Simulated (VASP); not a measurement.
Here is the system:

```
CELL_PARAMETERS angstrom
      0.00000     2.29080     2.29080
      2.29080     0.00000     2.29080
      2.29080     2.29080     0.00000
ATOMIC_POSITIONS crystal
  Nb 0.00000 0.00000 0.00000
  C  0.50000 0.50000 0.50000
```

The numbers are results of PBEsol GGA, VASP's PBE PAW potentials (set 64) (plane waves; VASP 6.6.1), not measurements. Settings: 600 eV cut-off, 14×14×14 Γ-centred mesh, first-order Methfessel-Paxton smearing of 0.10 eV, potentials Nb_sv C.

Question: Give the stress tensor in GPa (positive for a compressed cell).

Answer: 
```
-23.66    0.00    0.00
  0.00  -23.66    0.00
  0.00    0.00  -23.66
```
The pressure is its mean diagonal, -23.66 GPa.

The compound is NbC in the rock salt structure. This cell was strained or had an atom moved on purpose. The electron count is odd and the run is not spin-polarised, which forces a metal.
